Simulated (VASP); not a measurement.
# Si2B2Te (I4/mmm) in VASP: further runs

Runs on Si2B2Te. Level: PBE. Tasks: single point, relaxation of cell and atoms.

Program: VASP 6.6.1. These are calculated values, not measurements. Logs are shortened: lines on timing, memory, paths and dates and some standing lists are left out, and cuts for length are marked.

**1. The crystal as given**

It takes space group I4/mmm (No. 139, tetragonal). The conventional cell has a = 3.970 Å, b = 3.970 Å, c = 8.971 Å, α = 90.00°, β = 90.00°, γ = 90.00°. Si (site symmetry 4mm) has 4 B at 2.22 Å and 1 Si at 2.51 Å as nearest neighbours. B (site symmetry -4m2) has 4 Si at 2.22 Å as nearest neighbours. Around Te (site symmetry 4/mmm) lie 8 B at 3.00 Å and 10 Si at 3.08 to 3.23 Å.

The cell was built by a generator and needn't be a form met in nature.

**2. Single point, PBE**

INCAR

```
ALGO     = Fast           # electronic algorithm
EDIFF    = 1E-6           # SCF threshold, eV
ENCUT    = 520            # plane-wave cutoff, eV
GGA      = PE             # functional
ISIF     = 2              # what is computed and relaxed
ISMEAR   = 0              # smearing method
LASPH    = T              # aspherical terms in the spheres
LCHARG   = F              # write CHGCAR
LREAL    = F              # projectors in reciprocal space
LWAVE    = F              # write WAVECAR
NBANDS   = 18             # bands
NELM     = 100            # most SCF steps
PREC     = Accurate       # precision mode
SIGMA    = 0.1            # smearing width, eV
```

KPOINTS

```
k-points
0
Gamma
  14 14 14
```

POSCAR

```
Si2B2Te
1.0
   -1.9851884838      1.9851884838      4.4854399156
    1.9851884838     -1.9851884838      4.4854399156
    1.9851884838      1.9851884838     -4.4854399156
Si B Te
2 2 1
Direct
    0.3599029373      0.3599029373      0.0000000000
    0.6400970627      0.6400970627      0.0000000000
    0.7500000000      0.2500000000      0.5000000000
    0.2500000000      0.7500000000      0.5000000000
    0.0000000000      0.0000000000      0.0000000000
```

Potentials or basis: VASP PAW PBE potentials, release 64 (Si, B, Te).

Started as:

```bash
$ cat potpaw_PBE.64/Si/POTCAR potpaw_PBE.64/B/POTCAR potpaw_PBE.64/Te/POTCAR > POTCAR
$ mpirun -np 1 vasp_std > vasp.out
```

OUTCAR:

```text
EDIFF = 1E-6
   ENCUT = 520
   GGA = PE
   ISIF = 2
   ISMEAR = 0
   LASPH = T
   LREAL = F
   NELM = 100
   PREC = Accurate

 ion  position               nearest neighbor table
   1  0.360  0.360  0.000-   3 2.22   4 2.22   4 2.22   3 2.22   2 2.51   5 3.08   5 3.08   5 3.08
                             5 3.08   5 3.23
   2  0.640  0.640  0.000-   4 2.22   3 2.22   3 2.22   4 2.22   1 2.51   5 3.08   5 3.08   5 3.08
                             5 3.08   5 3.23
   3  0.750  0.250  0.500-   1 2.22   2 2.22   1 2.22   2 2.22
   4  0.250  0.750  0.500-   1 2.22   2 2.22   1 2.22   2 2.22
   5  0.000  0.000  0.000-   2 3.08   1 3.08   2 3.08   1 3.08   2 3.08   1 3.08   1 3.08   2 3.08
                             1 3.23   2 3.23

  LATTYP: Found a body centered tetragonal cell.
 ALAT       =     3.9703769676
 C/A-ratio  =     2.2594529196

  Lattice vectors:

 A1 = (  -1.9851884838,   1.9851884838,   4.4854399156)
 A2 = (   1.9851884838,  -1.9851884838,   4.4854399156)
 A3 = (   1.9851884838,   1.9851884838,  -4.4854399156)

Analysis of symmetry for initial positions (statically):
=====================================================================
 Subroutine PRICEL returns:
 Original cell was already a primitive cell.

 Routine SETGRP: Setting up the symmetry group for a
 body centered tetragonal supercell.

 Subroutine GETGRP returns: Found 16 space group operations
 (whereof 16 operations were pure point group operations)
 out of a pool of 16 trial point group operations.

The static configuration has the point symmetry D_4h.

Analysis of symmetry for dynamics (positions and initial velocities):
=====================================================================
 Subroutine PRICEL returns:
 Original cell was already a primitive cell.

 Routine SETGRP: Setting up the symmetry group for a
 body centered tetragonal supercell.

 Subroutine GETGRP returns: Found 16 space group operations
 (whereof 16 operations were pure point group operations)
 out of a pool of 16 trial point group operations.

The dynamic configuration has the point symmetry D_4h.

 Subroutine INISYM returns: Found 16 space group operations
 (whereof 16 operations are pure point group operations),
 and found     1 'primitive' translations

----------------------------------------------------------------------------------------

[... 96 lines left out ...]
   ENCUT  =  520.0 eV  38.22 Ry    6.18 a.u.   9.84  9.84  9.84*2*pi/ulx,y,z
   NELM   =    100;   NELMIN=  2; NELMDL= -5     # of ELM steps
   EDIFF  = 0.1E-05   stopping-criterion for ELM
   LREAL  =      F    real-space projection
   EDIFFG = 0.1E-04   stopping-criterion for IOM
   NSW    =      0    number of steps for IOM
   IBRION =     -1    ionic relax: 0-MD 1-quasi-New 2-CG
   NFREE  =      0    steps in history (QN), initial steepest desc. (CG)
   ISIF   =      2    stress and relaxation
   ISYM   =      2    0-nonsym 1-usesym 2-fastsym
   POTIM  = 0.5000    time-step for ionic-motion
   TEBEG  =    0.0;   TEEND  =   0.0 temperature during run
   PSTRESS=    0.0 pullay stress
   NELECT =      20.0000    total number of electrons
   NUPDOWN=      -1.0000    fix difference up-down
   EMIN   =  10.00;   EMAX   =-10.00  energy-range for DOS
   EFERMI =   0.00;   METHOD = LEGACY
   ISMEAR =     0;   SIGMA  =   0.10  broadening in eV -4-tet -1-fermi 0-gaus
   EFERMI_NEDOS =   21; number of points for ismear=-14 and -15
   IALGO  =     68    algorithm
   IMIX   =      4    mixing-type and parameters
     AMIX     =   0.40;   BMIX     =  1.00
     AMIX_MAG =   1.60;   BMIX_MAG =  1.00
  volume/ion in A,a.u.               =      14.14        95.43
  Fermi-wavevector in a.u.,A,eV,Ry     =   1.074637  2.030770 15.712630  1.154846
  Thomas-Fermi vector in A             =   2.210471
   LORBIT       =      0    0 simple, 1 ext, 2 COOP (PROOUT), +10 PAW based schemes
   GGA     = PE    functional components
   LHFCALC =     F    Hartree Fock is set to
   AEXX    =    0.0000 exact exchange contribution
   IVDW    =     0    specifies the selected vdW correction
   LEPSILON=     F    determine dielectric tensor
   LRPA    =     F    only Hartree local field effects (RPA)
 non-spin polarized calculation
 RMM-DIIS sequential band-by-band and
 Gauss-broadening in eV      SIGMA  =   0.10
  energy-cutoff  :      520.00
  volume of cell :       70.71
 maximum number of plane-waves:      1933
   NGX = 19   NGY = 19   NGZ = 19

 number of electron      20.0000000 magnetization

 Free energy of the ion-electron system (eV)
  ---------------------------------------------------
  ext. energy  EPLUGINS =         0.00000000
  ---------------------------------------------------
  free energy    TOTEN  =       -22.60342842 eV

  energy without entropy =      -22.58859950  energy(sigma->0) =      -22.59601396

 E-fermi :   8.6907     XC(G=0): -11.0639

 val. band max:        8.6874158832   @ k =  -0.4286  -0.4286   0.4286
 cond. band min:       8.6936192703   @ k =  -0.2143  -0.4286   0.1429
 fundamental gap:      0.0062033871
 Fermi energy:         8.6907143658

 k-point     1 :       0.0000    0.0000    0.0000
  band No.  band energies     occupation
      1      -5.7922      2.00000
      2       0.0723      2.00000
      3       1.7089      2.00000
      4       4.1932      2.00000
      5       4.1932      2.00000
      6       4.2396      2.00000
[... 481 lines left out ...]
      5       3.0692      2.00000
      6       5.1121      2.00000
[... 10 lines left out ...]
     17      15.1802      0.00000
     18      15.4242      0.00000

 [... further k-points ...]
[... 5 lines left out ...]
  --------------------------------------------------------------------------------------
  -------------------------------------------------------------------------------------
  Total       -0.0321061     -0.0321061     -0.0688355      0.0000000      0.0000000     -0.0000000
  in kB       -0.7274947     -0.7274947     -1.5597489      0.0000000      0.0000000     -0.0000000
  external PRESSURE =      -1.0049127 kB  Pullay stress =       0.0000000 kB

 VOLUME and BASIS-vectors are now :
 -----------------------------------------------------------------------------
  energy-cutoff  :      520.00
  volume of cell :       70.71
      direct lattice vectors                 reciprocal lattice vectors
    -1.985188484  1.985188484  4.485439916     0.000000000  0.251865253  0.111471786
     1.985188484 -1.985188484  4.485439916     0.251865253  0.000000000  0.111471786
     1.985188484  1.985188484 -4.485439916     0.251865253  0.251865253  0.000000000

 POSITION                                       TOTAL-FORCE (eV/Angst)
 -----------------------------------------------------------------------------------
      0.00000      0.00000      3.22865        -0.000000     -0.000000      0.006167
      0.00000      0.00000      5.74223         0.000000      0.000000     -0.006167
      0.00000      1.98519      2.24272         0.000000      0.000000      0.000000
      1.98519      0.00000      2.24272         0.000000      0.000000     -0.000000
      0.00000      0.00000      0.00000         0.000000      0.000000      0.000000
 -----------------------------------------------------------------------------------
    total drift:                               -0.000000      0.000000     -0.000000

  FREE ENERGIE OF THE ION-ELECTRON SYSTEM (eV)
  ---------------------------------------------------
  free  energy   TOTEN  =       -22.6034284243 eV

  energy  without entropy=      -22.5885994963  energy(sigma->0) =      -22.59601396
```

OSZICAR:

```text
N       E                     dE             d eps       ncg     rms          rms(c)
DAV:   1     0.386879871565E+02    0.38688E+02   -0.81134E+03  8792   0.937E+02
DAV:   2    -0.215608912903E+02   -0.60249E+02   -0.58158E+02 11648   0.148E+02
DAV:   3    -0.239653591296E+02   -0.24045E+01   -0.23489E+01 11232   0.258E+01
DAV:   4    -0.239860149449E+02   -0.20656E-01   -0.20445E-01 11750   0.268E+00
DAV:   5    -0.239861779859E+02   -0.16304E-03   -0.16301E-03 11340   0.242E-01    0.967E+00
RMM:   6    -0.226520665623E+02    0.13341E+01   -0.26520E+00  9057   0.565E+00    0.657E+00
RMM:   7    -0.226096232808E+02    0.42443E-01   -0.17932E-01  9615   0.215E+00    0.437E+00
RMM:   8    -0.226052036290E+02    0.44197E-02   -0.30612E-02 10244   0.102E+00    0.348E-01
RMM:   9    -0.226033791266E+02    0.18245E-02   -0.10432E-02 10221   0.464E-01    0.289E-01
RMM:  10    -0.226034657534E+02   -0.86627E-04   -0.14577E-03 10811   0.208E-01    0.199E-01
RMM:  11    -0.226034309536E+02    0.34800E-04   -0.24884E-04 10431   0.877E-02    0.250E-02
RMM:  12    -0.226034287242E+02    0.22295E-05   -0.46537E-05 10626   0.357E-02    0.130E-02
RMM:  13    -0.226034289038E+02   -0.17959E-06   -0.10339E-05 10163   0.164E-02    0.831E-03
RMM:  14    -0.226034284243E+02    0.47947E-06   -0.27210E-06  7726   0.768E-03
   1 F= -.22603428E+02 E0= -.22596014E+02  d E =-.148289E-01
```

stdout:

```text
POSCAR found type information on POSCAR SiB Te
 POSCAR found :  3 types and       5 ions
 scaLAPACK will be used
 LDA part: xc-table for (Slater+PW92), standard interpolation
 POSCAR, INCAR and KPOINTS ok, starting setup
 FFT: planning ... GRIDC
 FFT: planning ... GRID_SOFT
 FFT: planning ... GRID
 WAVECAR not read
 entering main loop
```

It took 5.1 min on 1 thread of Intel Xeon Platinum 8488C (Sapphire Rapids), shared host; peak memory 0.48 GiB.

What came out:

```
Free energy            : -22.6034 eV
Pressure               : -0.1 GPa
Largest force          : 0.006 eV/Å
Band gap on the k mesh : none (metal or under the smearing width)
```

Forces on the atoms (eV/Å):
```
Si   0.000  0.000  0.006
Si   0.000  0.000 -0.006
B    0.000  0.000  0.000
B    0.000  0.000  0.000
Te   0.000  0.000  0.000
```

The run has no spin-orbit coupling, so splittings on Te are missing.

**3. Single point, PBE (species swapped into the ErSi2Pd2 type (I4/mmm, No. 139))**

INCAR

```
PREC     = Accurate       # precision mode
ENCUT    = 520            # plane-wave cutoff, eV
EDIFF    = 1E-7           # SCF threshold, eV
ISMEAR   = 0              # smearing method
SIGMA    = 0.1            # smearing width, eV
LREAL    = F              # projectors in reciprocal space
LASPH    = T              # aspherical terms in the spheres
NELM     = 100            # most SCF steps
ALGO     = Normal         # electronic algorithm
ISIF     = 2              # what is computed and relaxed
LWAVE    = F              # write WAVECAR
LCHARG   = F              # write CHGCAR
GGA      = PE             # functional
NBANDS   = 18             # bands
```

KPOINTS

```
Automatic mesh
0
Gamma
  6 6 6
```

POSCAR

```
Si2B2Te
1.0
   -1.9593664945      1.9593664945      4.5921705008
    1.9593664945     -1.9593664945      4.5921705008
    1.9593664945      1.9593664945     -4.5921705008
Si B Te
2 2 1
Direct
    0.3621445372      0.3621445372      0.0000000000
    0.6378554628      0.6378554628      0.0000000000
    0.7500000000      0.2500000000      0.5000000000
    0.2500000000      0.7500000000      0.5000000000
    0.0000000000      0.0000000000      0.0000000000
```

Potentials or basis: VASP PAW PBE potentials, release 64 (Si, B, Te).

Started as:

```bash
$ cat potpaw_PBE.64/Si/POTCAR potpaw_PBE.64/B/POTCAR potpaw_PBE.64/Te/POTCAR > POTCAR
$ mpirun -np 1 vasp_std > vasp.out
```

Wall time 19 s (1 thread of Intel Xeon 6975P-C (Granite Rapids), shared host); peak memory 0.25 GiB.

Results (log left out):

```yaml
Free_energy: -22.6275 eV
Pressure: 0.0 GPa
Largest_force: 0.024 eV/Å
Band_gap_on_the_k_mesh: none (metal or under the smearing width)
```

Forces on the atoms (eV/Å):
```
Si   0.000  0.000  0.024
Si   0.000  0.000 -0.024
B    0.000  0.000  0.000
B    0.000  0.000  0.000
Te   0.000  0.000  0.000
```

Stress tensor (GPa, compression positive):
```
-0.06  0.00  0.00
 0.00 -0.06  0.00
 0.00  0.00  0.03
```

Levels at points of the mesh, in eV from the Fermi level:
```
           k point  band 6  band 7  band 8  band 9  band 10  band 11  band 12  band 13  band 14  band 15
(0.00, 0.00, 0.00)   -4.34   -3.59   -2.98   -2.98    -2.66    -0.52     1.25     1.25     6.44     6.58
(0.50, 0.00, 0.00)   -2.97   -2.84   -2.09   -2.05    -0.46    -0.31     0.60     2.28     2.64     3.46
(0.50, 0.50, 0.00)   -6.42   -3.83   -2.62   -2.34    -2.25     2.55     3.71     4.01     4.09     7.06
(0.50, 0.50, 0.50)   -3.94   -0.37    0.04    0.04     0.19     0.76     0.90     0.90     1.87     2.54
```

Caveat: the k mesh is coarse (spacing up to 0.38 Å⁻¹), so the values aren't converged. The run has no spin-orbit coupling, so splittings on Te are missing.

(Part 1 of 2 ends here.)
